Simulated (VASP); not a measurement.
All values below come from PBE GGA, VASP's PBE PAW potentials (set 64) (plane waves; VASP).

The input files of a VASP run:

**INCAR**
```
PREC = Accurate
EDIFFG = -0.02   # ionic stop
LMAXMIX = 4
SYSTEM = Li2Se
LCHARG = .FALSE.
GGA = PE
ISIF = 3
ENCUT = 620   # plane-wave cut-off (eV)
LREAL = .FALSE.
ALGO = Normal   # blocked Davidson
ISMEAR = 0   # Gaussian
NSW = 40   # most ionic steps
IBRION = 2   # conjugate gradients
LASPH = .TRUE.
NELM = 100   # most electronic steps
EDIFF = 1E-6   # SCF stop (eV)
LWAVE = .FALSE.
SIGMA = 0.05   # width (eV)
```

File KPOINTS:
```
Automatic mesh
0
Gamma
6 6 6
0 0 0
```

**POSCAR**
```
Li2Se
1.0
  0.0000000000   3.0000000000   3.0000000000
  3.0000000000   0.0000000000   3.0000000000
  3.0000000000   3.0000000000   0.0000000000
Li Se
2 1
Cartesian
  1.5000000000   1.5000000000   1.5000000000
  4.5000000000   4.5000000000   4.5000000000
  0.0000000000   0.0000000000   0.0000000000
```

POTCAR, in this order: Li_sv Se (PBE.64 set). Program: vasp_std.

The resulting files:

### OUTCAR
```
 ion  position               nearest neighbor table
   1  0.250  0.250  0.250-   3 2.60   3 2.60   3 2.60   3 2.60
   2  0.750  0.750  0.750-   3 2.60   3 2.60   3 2.60   3 2.60
   3  0.000  0.000  0.000-   2 2.60   2 2.60   2 2.60   1 2.60   2 2.60   1 2.60   1 2.60   1 2.60
  LATTYP: Found a face centered cubic cell.
 ALAT       =     6.0000000000
 Subroutine PRICEL returns:
 Original cell was already a primitive cell.
 Subroutine GETGRP returns: Found 48 space group operations
The static configuration has the point symmetry O_h .
The dynamic configuration has the point symmetry O_h .
 Subroutine INISYM returns: Found 48 space group operations
 Subroutine IBZKPT returns following result:
 Found     16 irreducible k-points:

 Following reciprocal coordinates:
            Coordinates               Weight
  0.000000  0.000000  0.000000      1.000000
  0.166667  0.000000  0.000000      8.000000
  0.333333  0.000000  0.000000      8.000000
  0.500000  0.000000  0.000000      4.000000
  0.166667  0.166667  0.000000      6.000000
  0.333333  0.166667  0.000000     24.000000
  0.500000  0.166667  0.000000     24.000000
 -0.333333  0.166667  0.000000     24.000000
 -0.166667  0.166667  0.000000     12.000000
  0.333333  0.333333  0.000000      6.000000
  0.500000  0.333333  0.000000     24.000000
 -0.333333  0.333333  0.000000     12.000000
  0.500000  0.500000  0.000000      3.000000
  0.500000  0.333333  0.166667     24.000000
 -0.333333  0.333333  0.166667     24.000000
 -0.333333  0.500000  0.166667     12.000000
   k-points           NKPTS =     16   k-points in BZ     NKDIM =     16   number of bands    NBANDS=     10
   number of dos      NEDOS =    301   number of ions     NIONS =      3
   total plane-waves  NPLWV =  46656
   dimension x,y,z NGX =    36 NGY =   36 NGZ =   36
   dimension x,y,z NGXF=    72 NGYF=   72 NGZF=   72
   ions per type =               2   1
   PREC   = accura    normal or accurate (medium, high low for compatibility)
   ISTART =      0    job   : 0-new  1-cont  2-samecut
   ICHARG =      2    charge: 1-file 2-atom 10-const
   ISPIN  =      1    spin polarized calculation?
   LNONCOLLINEAR =      F non collinear calculations
   LSORBIT =      F    spin-orbit coupling
   INIWAV =      1    electr: 0-lowe 1-rand  2-diag
   ENCUT  =  620.0 eV  45.57 Ry    6.75 a.u.   8.61  8.61  8.61*2*pi/ulx,y,z
   NELM   =    100;   NELMIN=  2; NELMDL= -5     # of ELM steps
   EDIFF  = 0.1E-05   stopping-criterion for ELM
   LREAL  =      F    real-space projection
   NLSPLINE    = F    spline interpolate recip. space projectors
   LMAXMIX     =    4 max onsite mixed and CHGCAR
   VOSKOWN=      0    Vosko Wilk Nusair interpolation
   EDIFFG = -.2E-01   stopping-criterion for IOM
   NSW    =     40    number of steps for IOM
   NBLOCK =      1;   KBLOCK =     40    inner block; outer block
   IBRION =      2    ionic relax: 0-MD 1-quasi-New 2-CG
   NFREE  =      1    steps in history (QN), initial steepest desc. (CG)
   ISIF   =      3    stress and relaxation
   ISYM   =      2    0-nonsym 1-usesym 2-fastsym
   TEIN   =    0.0    initial temperature
   TEBEG  =    0.0;   TEEND  =   0.0 temperature during run
   SMASS  =  -3.00    Nose mass-parameter (am)
   PSTRESS=    0.0 pullay stress
   NELECT =      12.0000    total number of electrons
   EFERMI =   0.00;   METHOD = LEGACY
   ISMEAR =     0;   SIGMA  =   0.05  broadening in eV -4-tet -1-fermi 0-gaus
   IALGO  =     38    algorithm
   LDIAG  =      T    sub-space diagonalisation (order eigenvalues)
   IMIX   =      4    mixing-type and parameters
     AMIX     =   0.40;   BMIX     =  1.00
     AMIX_MAG =   1.60;   BMIX_MAG =  1.00
     AMIN     =   0.10
   GGA     = PE    functional components
   VOSKOWN =     0    Vosko Wilk Nusair interpolation
...
```

**OSZICAR**
```
       N       E                     dE             d eps       ncg     rms          rms(c)
DAV:   1     0.398594516987E+02    0.39859E+02   -0.64108E+03   320   0.136E+03
DAV:   2    -0.535641669978E+01   -0.45216E+02   -0.42670E+02   394   0.192E+02
DAV:   3    -0.110447824290E+02   -0.56884E+01   -0.56769E+01   586   0.559E+01
DAV:   4    -0.113084915982E+02   -0.26371E+00   -0.26355E+00   448   0.130E+01
DAV:   5    -0.113138089644E+02   -0.53174E-02   -0.53171E-02   496   0.176E+00    0.275E+00
DAV:   6    -0.111373697496E+02    0.17644E+00   -0.32140E-01   352   0.251E+00    0.172E+00
DAV:   7    -0.111235038027E+02    0.13866E-01   -0.15930E-01   432   0.193E+00    0.734E-01
DAV:   8    -0.111312473095E+02   -0.77435E-02   -0.20804E-02   400   0.102E+00    0.206E-01
DAV:   9    -0.111313130239E+02   -0.65714E-04   -0.13109E-03   434   0.217E-01    0.103E-01
DAV:  10    -0.111316641831E+02   -0.35116E-03   -0.65190E-04   348   0.157E-01    0.413E-02
DAV:  11    -0.111316647517E+02   -0.56865E-06   -0.28054E-05   410   0.372E-02    0.917E-03
DAV:  12    -0.111316704454E+02   -0.56937E-05   -0.96538E-06   344   0.197E-02    0.525E-03
DAV:  13    -0.111316699195E+02    0.52598E-06   -0.38791E-07   350   0.510E-03
   1 F= -.11131670E+02 E0= -.11131670E+02  d E =-.111317E+02
```

File OUTCAR:
```
------------------------ aborting loop because EDIFF is reached ----------------------------------------
  FORCE on cell =-STRESS in cart. coord.  units (eV):
  Direction    XX          YY          ZZ          XY          YZ          ZX
  --------------------------------------------------------------------------------------
  Total        0.0098520      0.0098520      0.0098520     -0.0000000      0.0000000      0.0000000
  in kB        0.2923098      0.2923098      0.2923098     -0.0000000      0.0000000      0.0000000
  external PRESSURE =       0.2923098 kB  Pullay stress =       0.0000000 kB
  volume of cell :       54.00
      direct lattice vectors                 reciprocal lattice vectors
     0.000000000  3.000000000  3.000000000    -0.166666667  0.166666667  0.166666667
     3.000000000  0.000000000  3.000000000     0.166666667 -0.166666667  0.166666667
     3.000000000  3.000000000  0.000000000     0.166666667  0.166666667 -0.166666667
 POSITION                                       TOTAL-FORCE (eV/Angst)
 -----------------------------------------------------------------------------------
      1.50000      1.50000      1.50000         0.000000     -0.000000     -0.000000
      4.50000      4.50000      4.50000         0.000000     -0.000000     -0.000000
      0.00000      0.00000      0.00000        -0.000000      0.000000      0.000000
 -----------------------------------------------------------------------------------
    total drift:                                0.000000      0.000000      0.000000
  FREE ENERGIE OF THE ION-ELECTRON SYSTEM (eV)
  ---------------------------------------------------
  free  energy   TOTEN  =       -11.1316699195 eV

  energy  without entropy=      -11.1316699195  energy(sigma->0) =      -11.13166992

 reached required accuracy - stopping structural energy minimisation
```
(Selected blocks of OUTCAR.)

The compound is Li2Se in the antifluorite structure. The cell was not relaxed at this level.
